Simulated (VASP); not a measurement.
Calculation: AM05 GGA, VASP's PBE PAW potentials (set 64) (plane waves; VASP).

VASP ran on this input.

**POSCAR**
```
ZrN
1
   -0.0000000000     2.2747627143     2.2747627143
    2.2747627143    -0.0000000000     2.2747627143
    2.2747627143     2.2747627143     0.0000000000
Zr N
1 1
Direct
  0.0000000000   0.0000000000   0.0000000000
  0.5000000000   0.5000000000   0.5000000000
```

**INCAR**
```
ALGO  =  Normal
EDIFF  =  1E-7
ENCUT  =  520
GGA  =  AM
ISIF  =  2
ISMEAR  =  -5
LASPH  =  .TRUE.
LCHARG  =  .TRUE.
LMAXMIX  =  4
LORBIT  =  11
LREAL  =  .FALSE.
LWAVE  =  .FALSE.
NEDOS  =  601
NELM  =  100
PREC  =  Accurate
SYSTEM  =  ZrN
```

**KPOINTS**
```
K-points
0
Gamma
  15 15 15
```

POTCAR, in this order: Zr_sv N (PBE.64 set). Program: vasp_std.

**Question.** What will the output report for the number of irreducible k-points (NKPTS), largest plane-wave count, number of space-group operations, FFT grid (NGX, NGY, NGZ)?

**Answer.** 
| Item | Result |
|---|---|
| number of irreducible k-points (NKPTS) | 120 |
| largest plane-wave count | 650 |
| number of space-group operations | 48 |
| FFT grid (NGX, NGY, NGZ) | 24 × 24 × 24 |

The compound is ZrN in the rock salt structure. It was relaxed first. The electron count is odd and the run is not spin-polarised, which forces a metal.
